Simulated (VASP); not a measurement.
# LaZn (Pm-3m) in VASP: single point with r2SCAN

Aim: the single point of LaZn with r2SCAN.

Everything below comes from runs of VASP 6.6.1. Logs are shortened: lines on timing, memory, paths and dates and some standing lists are left out, and cuts for length are marked.

**1. The cell of the first run**

It takes space group Pm-3m (No. 221, cubic). Conventional cell: a = 3.581 Å, b = 3.581 Å, c = 3.581 Å, α = 90.00°, β = 90.00°, γ = 90.00°. Within 4.1 Å of Zn (site symmetry m-3m) lie 8 La at 3.10 Å and 6 Zn at 3.58 Å. Within 4.1 Å of La (site symmetry m-3m) lie 8 Zn at 3.10 Å and 6 La at 3.58 Å.

**2. Single point, r2SCAN**

Contents of POSCAR:

```
LaZn
1.0
    3.5810220000      0.0000000000      0.0000000000
    0.0000000000      3.5810220000      0.0000000000
    0.0000000000      0.0000000000      3.5810220000
Zn La
1 1
Direct
    0.0000000000      0.0000000000      0.0000000000
    0.5000000000      0.5000000000      0.5000000000
```

Contents of INCAR.step1:

```
SYSTEM = LaZn
PREC = Accurate
ENCUT = 550
ISMEAR = -1
SIGMA = 0.1
LREAL = .False.
LASPH = .True.
NELM = 200
NBANDS = 18
GGA = PE
ALGO = Normal
EDIFF = 1E-5
LWAVE = .True.
LCHARG = .False.
GGA_COMPAT = .False.
LMAXMIX = 6
```

Contents of INCAR.step2:

```
SYSTEM = LaZn
PREC = Accurate
ENCUT = 550
EDIFF = 1E-6
ISMEAR = -1
SIGMA = 0.1
LREAL = .False.
LASPH = .True.
NELM = 200
ALGO = Normal
ISIF = 2
LWAVE = .False.
LCHARG = .True.
METAGGA = R2SCAN
LMIXTAU = .True.
LELF = .True.
LVHAR = .True.
NBANDS = 18
ISTART = 1
GGA_COMPAT = .False.
LMAXMIX = 6
```

Contents of KPOINTS:

```
regular mesh
0
Gamma
  9 9 9
  0 0 0
```

Potentials or basis: VASP PAW PBE potentials, release 64 (Zn, La).

On the command line:

```
$ cat potpaw_PBE.64/Zn/POTCAR potpaw_PBE.64/La/POTCAR > POTCAR
$ cp INCAR.step1 INCAR
$ mpirun -np 1 vasp_std > vasp.out
$ cp INCAR.step2 INCAR
$ mpirun -np 1 vasp_std > vasp.out
```

OUTCAR:

```text
SYSTEM = LaZn
   PREC = Accurate
   ENCUT = 550
   EDIFF = 1E-6
   ISMEAR = -1
   LREAL = .False.
   LASPH = .True.
   NELM = 200
   ISIF = 2
   METAGGA = R2SCAN
   ISTART = 1

 ion  position               nearest neighbor table
   1  0.000  0.000  0.000-   2 3.10   2 3.10   2 3.10   2 3.10   2 3.10   2 3.10   2 3.10   2 3.10

   2  0.500  0.500  0.500-   1 3.10   1 3.10   1 3.10   1 3.10   1 3.10   1 3.10   1 3.10   1 3.10

  LATTYP: Found a simple cubic cell.
 ALAT       =     3.5810220000

  Lattice vectors:

 A1 = (   3.5810220000,   0.0000000000,   0.0000000000)
 A2 = (   0.0000000000,   3.5810220000,   0.0000000000)
 A3 = (   0.0000000000,   0.0000000000,   3.5810220000)

Analysis of symmetry for initial positions (statically):
=====================================================================
 Subroutine PRICEL returns:
 Original cell was already a primitive cell.

 Routine SETGRP: Setting up the symmetry group for a
 simple cubic supercell.

 Subroutine GETGRP returns: Found 48 space group operations
 (whereof 48 operations were pure point group operations)
 out of a pool of 48 trial point group operations.

The static configuration has the point symmetry O_h .

Analysis of symmetry for dynamics (positions and initial velocities):
=====================================================================
 Subroutine PRICEL returns:
 Original cell was already a primitive cell.

 Routine SETGRP: Setting up the symmetry group for a
 simple cubic supercell.

 Subroutine GETGRP returns: Found 48 space group operations
 (whereof 48 operations were pure point group operations)
 out of a pool of 48 trial point group operations.

The dynamic configuration has the point symmetry O_h .

 Subroutine INISYM returns: Found 48 space group operations
 (whereof 48 operations are pure point group operations),
 and found     1 'primitive' translations

----------------------------------------------------------------------------------------

                                     Primitive cell

  volume of cell :      45.9220

  direct lattice vectors                    reciprocal lattice vectors
     3.581022000  0.000000000  0.000000000     0.279249890  0.000000000  0.000000000
[... 80 lines left out ...]
   ISPIN  =      1    spin polarized calculation?
   LNONCOLLINEAR =      F non collinear calculations
   LSORBIT =      F    spin-orbit coupling
   LASPH  =      T    aspherical Exc in radial PAW
   ENCUT  =  550.0 eV  40.42 Ry    6.36 a.u.   6.85  6.85  6.85*2*pi/ulx,y,z
   NELM   =    200;   NELMIN=  2; NELMDL=  0     # of ELM steps
   EDIFF  = 0.1E-05   stopping-criterion for ELM
   LREAL  =      F    real-space projection
   EDIFFG = 0.1E-04   stopping-criterion for IOM
   NSW    =      0    number of steps for IOM
   IBRION =     -1    ionic relax: 0-MD 1-quasi-New 2-CG
   NFREE  =      0    steps in history (QN), initial steepest desc. (CG)
   ISIF   =      2    stress and relaxation
   ISYM   =      2    0-nonsym 1-usesym 2-fastsym
   POTIM  = 0.5000    time-step for ionic-motion
   TEBEG  =    0.0;   TEEND  =   0.0 temperature during run
   PSTRESS=    0.0 pullay stress
   NELECT =      23.0000    total number of electrons
   NUPDOWN=      -1.0000    fix difference up-down
   EMIN   =  10.00;   EMAX   =-10.00  energy-range for DOS
   EFERMI =   0.00;   METHOD = LEGACY
   ISMEAR =    -1;   SIGMA  =   0.10  broadening in eV -4-tet -1-fermi 0-gaus
   EFERMI_NEDOS =   21; number of points for ismear=-14 and -15
   IALGO  =     38    algorithm
   IMIX   =      4    mixing-type and parameters
     AMIX     =   0.40;   BMIX     =  1.00
     AMIX_MAG =   1.60;   BMIX_MAG =  1.00
  volume/ion in A,a.u.               =      22.96       154.95
  Fermi-wavevector in a.u.,A,eV,Ry     =   1.300101  2.456835 22.997422  1.690263
  Thomas-Fermi vector in A             =   2.431322
   LORBIT       =      0    0 simple, 1 ext, 2 COOP (PROOUT), +10 PAW based schemes
   METAGGA = R2SCAN    functional components
   LHFCALC =     F    Hartree Fock is set to
   AEXX    =    0.0000 exact exchange contribution
   IVDW    =     0    specifies the selected vdW correction
   LEPSILON=     F    determine dielectric tensor
   LRPA    =     F    only Hartree local field effects (RPA)
 non-spin polarized calculation
  energy-cutoff  :      550.00
  volume of cell :       45.92
 maximum number of plane-waves:      1359
 NGX is ok and might be reduce to    28
   NGX = 13   NGY = 13   NGZ = 13

 number of electron      22.9999986 magnetization

 Free energy of the ion-electron system (eV)
  ---------------------------------------------------
  ext. energy  EPLUGINS =         0.00000000
  ---------------------------------------------------
  free energy    TOTEN  =       -39.15553156 eV

  energy without entropy =      -39.08800281  energy(sigma->0) =      -39.12176718

 E-fermi :   7.5385     XC(G=0): -11.5716

 val. band max:        7.5220934422   @ k =   0.2222   0.1111   0.1111
 cond. band min:       7.5548849565   @ k =   0.4444   0.4444   0.0000
 fundamental gap:      0.0327915143
 Fermi energy:         7.5385359602

 k-point     1 :       0.0000    0.0000    0.0000
  band No.  band energies     occupation
      1     -26.2436      2.00000
      2      -9.0529      2.00000
      3      -9.0529      2.00000
      4      -9.0529      2.00000
      5      -0.1083      2.00000
      6      -0.1083      2.00000
[... 481 lines left out ...]
      5       0.0026      2.00000
      6       0.0158      2.00000
[... 10 lines left out ...]
     17      10.4074      0.00000
     18      10.4574      0.00000

 [... further k-points ...]

------------------------ aborting loop because EDIFF is reached ----------------------------------------

  FORCE on cell =-STRESS in cart. coord.  units (eV):
  Direction    XX          YY          ZZ          XY          YZ          ZX
  --------------------------------------------------------------------------------------
  -------------------------------------------------------------------------------------
  Total        2.6536067      2.6536067      2.6536067     -0.0000000     -0.0000000     -0.0000000
  in kB       92.5819175     92.5819175     92.5819175     -0.0000000     -0.0000000     -0.0000000
  external PRESSURE =      92.5819175 kB  Pullay stress =       0.0000000 kB

 VOLUME and BASIS-vectors are now :
 -----------------------------------------------------------------------------
  energy-cutoff  :      550.00
  volume of cell :       45.92
      direct lattice vectors                 reciprocal lattice vectors
     3.581022000  0.000000000  0.000000000     0.279249890  0.000000000  0.000000000
     0.000000000  3.581022000  0.000000000     0.000000000  0.279249890  0.000000000
     0.000000000  0.000000000  3.581022000     0.000000000  0.000000000  0.279249890

 POSITION                                       TOTAL-FORCE (eV/Angst)
 -----------------------------------------------------------------------------------
      0.00000      0.00000      0.00000         0.000000      0.000000      0.000000
      1.79051      1.79051      1.79051         0.000000      0.000000      0.000000
 -----------------------------------------------------------------------------------
    total drift:                               -0.000000     -0.000000     -0.000000

  FREE ENERGIE OF THE ION-ELECTRON SYSTEM (eV)
  ---------------------------------------------------
  free  energy   TOTEN  =       -39.1555315570 eV

  energy  without entropy=      -39.0880028079  energy(sigma->0) =      -39.12176718
```

OSZICAR.step1:

```text
N       E                     dE             d eps       ncg     rms          rms(c)
DAV:   1     0.173965749470E+03    0.17397E+03   -0.10083E+04  1316   0.210E+03
DAV:   2     0.150916096936E+02   -0.15887E+03   -0.15249E+03  1564   0.289E+02
DAV:   3    -0.562230996075E+01   -0.20714E+02   -0.20044E+02  1834   0.121E+02
DAV:   4    -0.679462994529E+01   -0.11723E+01   -0.11456E+01  2210   0.232E+01
DAV:   5    -0.683328092488E+01   -0.38651E-01   -0.38542E-01  1852   0.377E+00    0.430E+00
DAV:   6    -0.648392081457E+01    0.34936E+00   -0.30654E+00  1862   0.251E+01    0.282E+00
DAV:   7    -0.646262591763E+01    0.21295E-01   -0.33940E-01  1680   0.725E+00    0.136E+00
DAV:   8    -0.646079103002E+01    0.18349E-02   -0.51098E-02  1880   0.206E+00    0.367E-01
DAV:   9    -0.646334496965E+01   -0.25539E-02   -0.11761E-02  2200   0.101E+00    0.176E-01
DAV:  10    -0.646415811539E+01   -0.81315E-03   -0.24466E-03  2072   0.406E-01    0.614E-02
DAV:  11    -0.646410824593E+01    0.49869E-04   -0.31557E-04  2184   0.199E-01    0.357E-02
DAV:  12    -0.646410922762E+01   -0.98169E-06   -0.27114E-05  1824   0.502E-02
   1 F= -.64641092E+01 E0= -.64288747E+01  d E =-.704691E-01
```

Wall time 3.7 min (1 thread of Intel Xeon (Emerald Rapids), shared host); peak memory 0.2 GiB.

Results:

* Free energy: -39.1555 eV
* Pressure: 9.3 GPa
* Band gap on the k mesh: zero (an odd number of electrons rules out a gap without spin polarisation)

Caveat: the cell stands under pressure; the PAW data sets were made with another functional, which shifts forces and pressure a little; spin-orbit coupling is left out, which moves the levels of the heavy elements.

The gap in the log of VASP goes by the Fermi energy; the results here count the filled bands.